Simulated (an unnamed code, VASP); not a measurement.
# Cross-check of Si126BC21 (amorphous Si0.85C0.15) between VASP and the unnamed code, part 2 of 2

Aim: how closely do two programs agree when they are given the same cell, functional and k mesh? Of the first pair: The structure shown is the start of the unnamed-code relaxation below; VASP solves that cell, so the two are compared at the walk's first step.

VASP 6.6.1 and the unnamed code.

So far: Starting point; the unnamed code: relaxation, PBE; VASP: single point, PBE, start cell, pair 1.

## Step 4: Comparison

Known differences besides the potentials themselves: the cutoff is 420 eV in the unnamed code and 520 eV in VASP (PREC = Accurate, projectors in real space). Total energies have different zeros and are not compared.

Forces on 9 of the 148 atoms, those with the largest forces and the largest differences (eV/Å; atoms numbered as in POSCAR):

| atom | unnamed code x, y, z | VASP x, y, z |
| --- | --- | --- |
| Si48 | -0.102, 0.119, -0.046 | -0.103, 0.122, -0.053 |
| Si91 | 1.264, -1.569, -1.311 | 1.264, -1.564, -1.316 |
| Si119 | 1.079, 0.675, 0.387 | 1.081, 0.669, 0.393 |
| C128 | 0.047, 0.009, 0.034 | 0.054, 0.048, -0.007 |
| C130 | -0.178, -0.083, -0.251 | -0.175, -0.073, -0.220 |
| C131 | -0.024, -0.004, 0.008 | -0.044, -0.041, -0.024 |
| C133 | -0.152, 0.052, 0.036 | -0.179, 0.072, 0.031 |
| C145 | -2.235, -0.166, 1.765 | -2.209, -0.183, 1.776 |
| B148 | 0.241, 0.928, -0.749 | 0.260, 0.922, -0.756 |

The forces differ by 6.5 meV/Å r.m.s., which is 3.3 % of the r.m.s. force of 0.199 eV/Å (both taken over all components).

## Step 5: unnamed code: relaxation, PBE

This run makes the geometry at which the two programs are then compared.

The structure compared here is the end of the unnamed-code relaxation.

This is the run of step 2 again, met here at its other cell.

## Step 6: VASP: single point, PBE, relaxed atoms in a fixed cell, pair 2

The same cell, functional, mesh and smearing now go to VASP, with its own data sets.

The input, INCAR:

```
SYSTEM = Si126BC21
PREC = Accurate
ENCUT = 520
EDIFF = 1E-06
NELM = 120
ISMEAR = 0
SIGMA = 0.025
LREAL = Auto
ALGO = Normal
GGA = PE
NBANDS = 399
LORBIT = 11
LWAVE = .FALSE.
LCHARG = .FALSE.
ISIF = 2
LASPH = .TRUE.
GGA_COMPAT = .FALSE.
```

The input, POSCAR:

```
Si126BC21
1.0
   13.5152000000      0.0000000000      0.0000000000
    0.0000000000     13.5152000000      0.0000000000
    0.0000000000      0.0000000000     13.5152000000
Si C B
126 21 1
Direct
    0.5494700000      0.1779300000      0.9722000000
    0.1744400000      0.9870800000      0.3091400000
    0.9637900000      0.8763400000      0.6412400000
    0.7582100000      0.5770600000      0.9276600000
[... 2 atom lines left out ...]
    0.8533000000      0.8913400000      0.4919900000
[... 6 atom lines left out ...]
    0.6571900000      0.7686000000      0.9528500000
[... 4 atom lines left out ...]
    0.8619000000      0.6006800000      0.7881600000
[... 1 atom line left out ...]
    0.5590000000      0.8497000000      0.4359400000
[... 3 atom lines left out ...]
    0.7733900000      0.6722000000      0.4042300000
    0.4979100000      0.4902700000      0.6011200000
    0.0131000000      0.6182200000      0.5689300000
[... 2 atom lines left out ...]
    0.6932300000      0.8880300000      0.3342200000
[... 4 atom lines left out ...]
    0.9455400000      0.4581900000      0.7291800000
    0.7909900000      0.4051000000      0.3681400000
    0.4155300000      0.4265700000      0.7438500000
[... 5 atom lines left out ...]
    0.7358200000      0.9718800000      0.5961100000
    0.0039700000      0.6923800000      0.8597000000
[... 1 atom line left out ...]
    0.3445400000      0.9133000000      0.6340900000
[... 1 atom line left out ...]
    0.5789300000      0.8757500000      0.6077400000
[... 1 atom line left out ...]
    0.8782200000      0.5558200000      0.3255000000
[... 2 atom lines left out ...]
    0.5310100000      0.6378800000      0.0012900000
[... 5 atom lines left out ...]
    0.6149600000      0.5989100000      0.8150600000
[... 5 atom lines left out ...]
    0.2955300000      0.6634700000      0.5665300000
[... 3 atom lines left out ...]
    0.6020200000      0.4405300000      0.7500500000
[... 10 atom lines left out ...]
    0.6192100000      0.3796700000      0.5464600000
    0.5353500000      0.6701300000      0.4240900000
    0.5402600000      0.8870400000      0.8978900000
[... 8 atom lines left out ...]
    0.8249400000      0.6135500000      0.5611100000
[... 6 atom lines left out ...]
    0.7442100000      0.3317700000      0.7292900000
[... 1 atom line left out ...]
    0.8530000000      0.9889100000      0.7302600000
[... 2 atom lines left out ...]
    0.4779900000      0.7592300000      0.7940500000
[... 5 atom lines left out ...]
    0.7885800000      0.4398000000      0.5470400000
    0.4780400000      0.6618000000      0.5894200000
[... 3 atom lines left out ...]
    0.4943100000      0.0041600000      0.7777300000
[... 1 atom line left out ...]
    0.8144500000      0.8243500000      0.8830300000
[... 2 atom lines left out ...]
    0.8608500000      0.7651100000      0.7282600000
[... 9 atom lines left out ...]
    0.3768000000      0.6060700000      0.8457800000
    0.6495900000      0.6183100000      0.3737100000
[... 2 atom lines left out ...]
    0.5636800000      0.7451200000      0.6768600000
[... 2 atom lines left out ...]
    0.8047400000      0.8130800000      0.3840200000
    0.8067200000      0.9537600000      0.8532300000
[... 1 atom line left out ...]
    0.6404200000      0.5835800000      0.2715500000
[... 1 atom line left out ...]
    0.4834900000      0.6350400000      0.8645400000
    0.4772300000      0.9685600000      0.6428000000
[... 1 atom line left out ...]
    0.8577400000      0.3743300000      0.6572300000
    0.6500300000      0.6858100000      0.7122700000
[... 2 atom lines left out ...]
    0.7575000000      0.6720000000      0.6792400000
```

The input, KPOINTS:

```
Automatic mesh
0
Gamma
1 1 1
0 0 0
```

The projector-augmented-wave data sets are Si, C and B (PBE family, release 64).

Started as:

```
$ export OMP_NUM_THREADS=3
$ mpirun -np 1 vasp_gam
```

Numbers of over 12 decimals in the logs are rounded to 6 here.

Output:

```text
[... set-up lines as in an earlier step ...]
 entering main loop
       N       E                     dE             d eps       ncg     rms          rms(c)
DAV:   1     0.310900331265E+04    0.31090E+04   -0.27123E+05   798   0.134E+03
DAV:   2    -0.453213530712E+03   -0.35622E+04   -0.33491E+04  1013   0.235E+02
DAV:   3    -0.860086288313E+03   -0.40687E+03   -0.39390E+03  1012   0.717E+01
DAV:   4    -0.876488957557E+03   -0.16403E+02   -0.16217E+02   972   0.160E+01
[...]
DAV:  17    -0.834195399318E+03   -0.11653E-04   -0.38932E-05   972   0.889E-03    0.841E-03
DAV:  18    -0.834195401639E+03   -0.23211E-05   -0.64683E-06   940   0.391E-03    0.499E-03
DAV:  19    -0.834195402473E+03   -0.83374E-06   -0.27812E-06   676   0.234E-03
   1 F= -.83419540E+03 E0= -.83418835E+03  d E =-.141047E-01
```

OUTCAR, selected parts (step 6):

```text
  Total      -10.9833521     38.2831181     48.8174727    -19.4536168     -7.6030274    -17.5582484
  in kB       -7.1281702     24.8456552     31.6824271    -12.6253524     -4.9343472    -11.3952626
  external PRESSURE =      16.4666374 kB  Pullay stress =       0.0000000 kB

 POSITION                                       TOTAL-FORCE (eV/Angst)
 -----------------------------------------------------------------------------------
      7.42620      2.40476     13.13948        -0.007753     -0.000587      0.006159
      2.35759     13.34058      4.17809         0.002107      0.001224      0.005654
[...]
1.20028      4.26783      7.49931         0.005378     -0.000597     -0.001311
      9.73230     11.73687      1.12014         0.000546     -0.006176      0.003196
     11.01056      1.05148      2.02431         0.010732     -0.004369     -0.002667
      0.57183     12.23855      0.95498        -0.003297      0.000656     -0.002767
      4.28283      1.84699      6.99655        -0.001850     -0.001843     -0.000933
      6.25132     11.11301      2.13270        -0.002783      0.009368     -0.000715
      7.75678      0.33950      0.83443        -0.006510     -0.002912     -0.001759
      8.36875      5.13132      7.38552        -0.000345      0.003372     -0.001043
      7.23536      9.05694      5.73166        -0.010611      0.005940      0.002698
      7.30172     11.98852     12.13516        -0.005096      0.002397      0.004942
     11.36845      3.17188      4.74329         0.002992      0.002079      0.002507
[...]
-----------------------------------------------------------------------------------
    total drift:                               -0.004063      0.027261      0.010732

  FREE ENERGIE OF THE ION-ELECTRON SYSTEM (eV)
  ---------------------------------------------------
  free  energy   TOTEN  =      -834.1954024729 eV

  energy  without entropy=     -834.1812977333  energy(sigma->0) =     -834.18835010

[... 2 parts as in an earlier step ...]

[... 1 further part left out ...]
[key lines of the parts left out:]
E-fermi :   6.9858
```

The run ends at a pressure of 1.65 GPa, with forces up to 0.059 eV/Å.

## Step 7: Side by side

The largest component of a force difference here is 42 meV/Å.

## Step 8: What came out

| Property | Result |
| --- | --- |
| r.m.s. force difference (single point, PBE, start cell, pair 1) | 6.5 meV/Å |
| r.m.s. force difference (single point, PBE, relaxed atoms in a fixed cell, pair 2) | 6.3 meV/Å |

In words: The r.m.s. force difference is 6.5 meV/Å (single point, PBE, start cell, pair 1), within the 12 meV/Å picked in this series as the mark of a large difference. How closely two codes agree says nothing of how well the functional describes the real material.

[Lines on the potential files, build, host, timing and source positions are cut from VASP's logs without a mark.]

[Logs are printed without paths, hosts, clocks, repeated set-up lines and the standing remarks that a program may print on its own settings, such as how far it seeks lower states.]

[Hosts, paths, dates, database ids (printed as entryN), source tags and the programs' standing remarks are cut or masked in the printed files.]

[VASP runs that did not converge can be left out without a line of their own.]
